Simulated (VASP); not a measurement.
# YP in VASP: further runs

Runs on YP. Level: PBE. Tasks: single point.

Program: VASP 6.6.1. These are calculated values, not measurements. Logs are shortened: lines on timing, memory, paths and dates and some standing lists are left out, and cuts for length are marked.

## 1. The cell of the first run

The structure is tetragonal, space group I-4m2 (No. 119). Conventional cell: a = 4.359 Å, b = 4.359 Å, c = 6.487 Å, α = 90.00°, β = 90.00°, γ = 90.00°. Y (site symmetry -4m2) has 4 P at 2.72 Å within 3.6 Å. Within 3.6 Å of P (site symmetry -4m2) lie 4 Y at 2.72 Å.

## 2. Single point, PBE (epitaxial xy strain -2.0%)

The input, INCAR:

```
  ALGO = Normal
  EDIFF = 1E-6
  ENCUT = 500
  GGA = PE
  GGA_COMPAT = F
  ISIF = 2
  ISMEAR = -1
  LASPH = T
  LCHARG = F
  LREAL = F
  LWAVE = F
  NBANDS = 15
  NELM = 120
  PREC = Accurate
  SIGMA = 0.02
```

The input, KPOINTS:

```
k-points
0
Gamma
  8 8 8
```

The input, POSCAR:

```
YP
1.0
    0.0000000000      3.0819976837      3.2433252567
    3.0819976837      0.0000000000      3.2433252567
    3.0819976837      3.0819976837      0.0000000000
Y P
1 1
Direct
    0.0000000000      0.0000000000      0.0000000000
    0.2500000000      0.2500000000      0.2500000000
```

Potentials or basis: VASP PAW PBE potentials, release 64 (Y_sv, P).

Started as:

```bash
$ cat potpaw_PBE.64/Y_sv/POTCAR potpaw_PBE.64/P/POTCAR > POTCAR
$ mpirun -np 1 vasp_std > vasp.out
```

OUTCAR:

```text
EDIFF = 1E-6
   ENCUT = 500
   GGA = PE
   ISIF = 2
   ISMEAR = -1
   LASPH = T
   LREAL = F
   NELM = 120
   PREC = Accurate

 ion  position               nearest neighbor table
   1  0.000  0.000  0.000-   2 2.72   2 2.72   2 2.72   2 2.72
   2  0.250  0.250  0.250-   1 2.72   1 2.72   1 2.72   1 2.72

  LATTYP: Found a body centered tetragonal cell.
 ALAT       =     4.3586029235
 C/A-ratio  =     1.4882407568

  Lattice vectors:

 A1 = (  -3.0819976837,   0.0000000000,   3.2433252567)
 A2 = (   3.0819976837,   0.0000000000,   3.2433252567)
 A3 = (   0.0000000000,   3.0819976837,  -3.2433252567)

Analysis of symmetry for initial positions (statically):
=====================================================================
 Subroutine PRICEL returns:
 Original cell was already a primitive cell.

 Routine SETGRP: Setting up the symmetry group for a
 body centered tetragonal supercell.

 Subroutine GETGRP returns: Found  8 space group operations
 (whereof  8 operations were pure point group operations)
 out of a pool of 16 trial point group operations.

The static configuration has the point symmetry D_2d.

Analysis of symmetry for dynamics (positions and initial velocities):
=====================================================================
 Subroutine PRICEL returns:
 Original cell was already a primitive cell.

 Routine SETGRP: Setting up the symmetry group for a
 body centered tetragonal supercell.

 Subroutine GETGRP returns: Found  8 space group operations
 (whereof  8 operations were pure point group operations)
 out of a pool of 16 trial point group operations.

The dynamic configuration has the point symmetry D_2d.

 Subroutine INISYM returns: Found  8 space group operations
 (whereof  8 operations are pure point group operations),
 and found     1 'primitive' translations

----------------------------------------------------------------------------------------

                                     Primitive cell

  volume of cell :      61.6148

  direct lattice vectors                    reciprocal lattice vectors
     0.000000000  3.081997684  3.243325257    -0.162232439  0.162232439  0.154162768
     3.081997684  0.000000000  3.243325257     0.162232439 -0.162232439  0.154162768
     3.081997684  3.081997684  0.000000000     0.162232439  0.162232439 -0.154162768

  length of vectors
     4.474133262  4.474133262  4.358602923     0.276414340  0.276414340  0.276414340

  position of ions in fractional coordinates (direct lattice)
     0.000000000  0.000000000  0.000000000
     0.250000000  0.250000000  0.250000000

  ion indices of the primitive-cell ions
   primitive index   ion index
                 1           1
                 2           2

----------------------------------------------------------------------------------------

 KPOINTS: k-points

Automatic generation of k-mesh.
 Grid dimensions read from file:
 generate k-points for:    8    8    8

 Generating k-lattice:

  Cartesian coordinates                     Fractional coordinates (reciprocal lattice)
    -0.020279055  0.020279055  0.019270346     0.125000000 -0.000000000  0.000000000
     0.020279055 -0.020279055  0.019270346    -0.000000000  0.125000000  0.000000000
     0.020279055  0.020279055 -0.019270346     0.000000000  0.000000000  0.125000000

  Length of vectors
     0.034551793  0.034551793  0.034551793

  Shift w.r.t. Gamma in fractional coordinates (k-lattice)
     0.000000000  0.000000000  0.000000000

 Subroutine IBZKPT returns following result:
 ===========================================

 Found     59 irreducible k-points:

 Following reciprocal coordinates:
            Coordinates               Weight
  0.000000  0.000000  0.000000      1.000000
  0.125000 -0.000000  0.000000      8.000000
  0.250000 -0.000000  0.000000      8.000000
  0.375000  0.000000  0.000000      8.000000
  0.500000 -0.000000  0.000000      4.000000
  0.125000  0.125000  0.000000      2.000000
[... 16 lines left out ...]
  0.250000 -0.000000  0.125000     16.000000
  0.375000 -0.000000  0.125000     16.000000
 [... further k-points ...]
   k-points           NKPTS =     59   k-points in BZ     NKDIM =     59   number of bands    NBANDS=     15
   number of dos      NEDOS =    301   number of ions     NIONS =      2
   total plane-waves  NPLWV =  41472
   dimension x,y,z NGX =    36 NGY =   36 NGZ =   32
   dimension x,y,z NGXF=    72 NGYF=   72 NGZF=   64
   ions per type =               1   1
   NGX,Y,Z   is equivalent  to a cutoff of  13.38, 13.38, 12.21 a.u.
   NGXF,Y,Z  is equivalent  to a cutoff of  26.75, 26.75, 24.41 a.u.
 SYSTEM =  unknown system
   PREC   = accura    normal or accurate (medium, high low for compatibility)
   ISTART =      0    job   : 0-new  1-cont  2-samecut
   ICHARG =      2    charge: 1-file 2-atom 10-const
   ISPIN  =      1    spin polarized calculation?
   LNONCOLLINEAR =      F non collinear calculations
   LSORBIT =      F    spin-orbit coupling
   LASPH  =      T    aspherical Exc in radial PAW
   ENCUT  =  500.0 eV  36.75 Ry    6.06 a.u.   8.16  8.16  7.95*2*pi/ulx,y,z
   NELM   =    120;   NELMIN=  2; NELMDL= -5     # of ELM steps
   EDIFF  = 0.1E-05   stopping-criterion for ELM
   LREAL  =      F    real-space projection
   EDIFFG = 0.1E-04   stopping-criterion for IOM
   NSW    =      0    number of steps for IOM
   IBRION =     -1    ionic relax: 0-MD 1-quasi-New 2-CG
   NFREE  =      0    steps in history (QN), initial steepest desc. (CG)
   ISIF   =      2    stress and relaxation
   ISYM   =      2    0-nonsym 1-usesym 2-fastsym
   POTIM  = 0.5000    time-step for ionic-motion
   TEBEG  =    0.0;   TEEND  =   0.0 temperature during run
   PSTRESS=    0.0 pullay stress
   NELECT =      16.0000    total number of electrons
   NUPDOWN=      -1.0000    fix difference up-down
   EMIN   =  10.00;   EMAX   =-10.00  energy-range for DOS
   EFERMI =   0.00;   METHOD = LEGACY
   ISMEAR =    -1;   SIGMA  =   0.02  broadening in eV -4-tet -1-fermi 0-gaus
   EFERMI_NEDOS =   21; number of points for ismear=-14 and -15
   IALGO  =     38    algorithm
   IMIX   =      4    mixing-type and parameters
     AMIX     =   0.40;   BMIX     =  1.00
     AMIX_MAG =   1.60;   BMIX_MAG =  1.00
  volume/ion in A,a.u.               =      30.81       207.90
  Fermi-wavevector in a.u.,A,eV,Ry     =   1.044447  1.973719 14.842184  1.090870
  Thomas-Fermi vector in A             =   2.179200
   LORBIT       =      0    0 simple, 1 ext, 2 COOP (PROOUT), +10 PAW based schemes
   GGA     = PE    functional components
   LHFCALC =     F    Hartree Fock is set to
   AEXX    =    0.0000 exact exchange contribution
   IVDW    =     0    specifies the selected vdW correction
   LEPSILON=     F    determine dielectric tensor
   LRPA    =     F    only Hartree local field effects (RPA)
 non-spin polarized calculation
  energy-cutoff  :      500.00
  volume of cell :       61.61
 maximum number of plane-waves:      1588
 NGX is ok and might be reduce to    36
   NGX = 17   NGY = 17   NGZ = 15

 number of electron      16.0000000 magnetization

 Free energy of the ion-electron system (eV)
  ---------------------------------------------------
  ext. energy  EPLUGINS =         0.00000000
  ---------------------------------------------------
  free energy    TOTEN  =       -14.03636540 eV

  energy without entropy =      -14.03636540  energy(sigma->0) =      -14.03636540

 E-fermi :   2.1388     XC(G=0):  -8.5348

 val. band max:        1.6071227848   @ k =   0.5000   0.5000   0.0000
 cond. band min:       3.0335422648   @ k =   0.5000   0.5000   0.0000
 fundamental gap:      1.4264194801
 Fermi energy:         2.1387748166

 k-point     1 :       0.0000    0.0000    0.0000
  band No.  band energies     occupation
      1     -40.0851      2.00000
      2     -20.0648      2.00000
      3     -20.0648      2.00000
      4     -20.0485      2.00000
      5      -7.0809      2.00000
      6       0.6184      2.00000
      7       0.7045      2.00000
      8       0.7045      2.00000
      9       4.4331      0.00000
     10       4.7869      0.00000
     11       5.0803      0.00000
     12       8.1856      0.00000
     13       8.5673      0.00000
     14       8.5673      0.00000
     15      10.3425      0.00000

 k-point     2 :       0.1250   -0.0000    0.0000
  band No.  band energies     occupation
      1     -40.0845      2.00000
      2     -20.0769      2.00000
      3     -20.0663      2.00000
      4     -20.0529      2.00000
      5      -6.9883      2.00000
      6       0.4290      2.00000
      7       0.7004      2.00000
      8       0.7682      2.00000
      9       4.6087      0.00000
     10       4.9630      0.00000
     11       5.0640      0.00000
     12       8.0469      0.00000
     13       8.4878      0.00000
     14       8.6769      0.00000
     15       9.7636      0.00000

 k-point     3 :       0.2500   -0.0000    0.0000
  band No.  band energies     occupation
      1     -40.0829      2.00000
      2     -20.1095      2.00000
      3     -20.0699      2.00000
      4     -20.0600      2.00000
      5      -6.7613      2.00000
      6       0.0470      2.00000
      7       0.7965      2.00000
      8       0.9130      2.00000
      9       4.6457      0.00000
     10       4.8507      0.00000
     11       5.8699      0.00000
     12       7.2842      0.00000
     13       8.2780      0.00000
     14       8.2965      0.00000
     15       8.8777      0.00000

 k-point     4 :       0.3750    0.0000    0.0000
  band No.  band energies     occupation
      1     -40.0814      2.00000
      2     -20.1427      2.00000
      3     -20.0736      2.00000
      4     -20.0660      2.00000
      5      -6.5301      2.00000
      6      -0.1582      2.00000
      7       0.8654      2.00000
      8       1.0383      2.00000
      9       4.9535      0.00000
     10       5.0270      0.00000
     11       5.4962      0.00000
     12       6.8715      0.00000
     13       7.3679      0.00000
     14       7.4574      0.00000
     15       9.6367      0.00000
[... 307 lines left out ...]
 k-point    22 :       0.1250    0.0000    0.1250
  band No.  band energies     occupation
      1     -40.0842      2.00000
      2     -20.0795      2.00000
      3     -20.0707      2.00000
      4     -20.0528      2.00000
      5      -6.9554      2.00000
      6       0.3617      2.00000
      7       0.6901      2.00000
      8       0.7995      2.00000
      9       4.5291      0.00000
     10       4.9496      0.00000
     11       5.2958      0.00000
     12       8.1327      0.00000
     13       8.3473      0.00000
     14       8.7162      0.00000
     15       9.7774      0.00000

 k-point    23 :       0.2500   -0.0000    0.1250
  band No.  band energies     occupation
      1     -40.0829      2.00000
      2     -20.1042      2.00000
      3     -20.0750      2.00000
      4     -20.0591      2.00000
      5      -6.7718      2.00000
      6       0.0488      2.00000
      7       0.7900      2.00000
      8       0.9142      2.00000
      9       4.3019      0.00000
     10       5.0460      0.00000
     11       6.0679      0.00000
     12       7.4448      0.00000
     13       7.9744      0.00000
     14       8.5932      0.00000
     15       9.3611      0.00000

 k-point    24 :       0.3750   -0.0000    0.1250
  band No.  band energies     occupation
      1     -40.0814      2.00000
      2     -20.1350      2.00000
      3     -20.0794      2.00000
      4     -20.0666      2.00000
      5      -6.5416      2.00000
      6      -0.1284      2.00000
      7       0.8557      2.00000
      8       1.0111      2.00000
      9       4.3623      0.00000
     10       5.2395      0.00000
     11       5.6884      0.00000
     12       7.0943      0.00000
     13       7.4605      0.00000
     14       8.0903      0.00000
     15       9.5185      0.00000

 [... further k-points ...]

------------------------ aborting loop because EDIFF is reached ----------------------------------------

  FORCE on cell =-STRESS in cart. coord.  units (eV):
  Direction    XX          YY          ZZ          XY          YZ          ZX
  --------------------------------------------------------------------------------------
  -------------------------------------------------------------------------------------
  Total        0.2281539      0.2281539     -0.0026429      0.0000000      0.0000000      0.0000000
  in kB        5.9327132      5.9327132     -0.0687242      0.0000000      0.0000000      0.0000000
  external PRESSURE =       3.9322340 kB  Pullay stress =       0.0000000 kB

 VOLUME and BASIS-vectors are now :
 -----------------------------------------------------------------------------
  energy-cutoff  :      500.00
  volume of cell :       61.61
      direct lattice vectors                 reciprocal lattice vectors
     0.000000000  3.081997684  3.243325257    -0.162232439  0.162232439  0.154162768
     3.081997684  0.000000000  3.243325257     0.162232439 -0.162232439  0.154162768
     3.081997684  3.081997684  0.000000000     0.162232439  0.162232439 -0.154162768

 POSITION                                       TOTAL-FORCE (eV/Angst)
 -----------------------------------------------------------------------------------
      0.00000      0.00000      0.00000        -0.000000     -0.000000      0.000000
      1.54100      1.54100      1.62166         0.000000      0.000000      0.000000
 -----------------------------------------------------------------------------------
    total drift:                               -0.000000     -0.000000      0.000000

  FREE ENERGIE OF THE ION-ELECTRON SYSTEM (eV)
  ---------------------------------------------------
  free  energy   TOTEN  =       -14.0363653993 eV

  energy  without entropy=      -14.0363653993  energy(sigma->0) =      -14.03636540
```

Wall time 28 s (1 thread of Intel Xeon Platinum 8488C (Sapphire Rapids), shared host); peak memory 0.24 GiB.

Results:

```yaml
Free_energy: -14.0364 eV
Pressure: 0.4 GPa
Band_gap_on_the_k_mesh: 1.43 eV
```

Levels at points of the mesh, in eV from the valence-band top:
```
           k point  band 6  band 7  band 8  band 9  band 10  band 11
(0.00, 0.00, 0.00)   -0.99   -0.90   -0.90    2.83     3.18     3.47
(0.50, 0.00, 0.00)   -1.80   -0.72   -0.52    3.42     3.68     3.78
(0.50, 0.50, 0.00)   -2.21    0.00    0.00    1.43     3.33     4.40
(0.50, 0.00, 0.50)   -2.10   -0.21   -0.12    1.58     3.36     4.47
```

Caveat: the cell differs from its parent crystal (epitaxial xy strain -2.0%); the structure was generated, so it needn't be the stable form of YP. A k mesh can miss the band edges.

(Continued in part 2 of 3.)
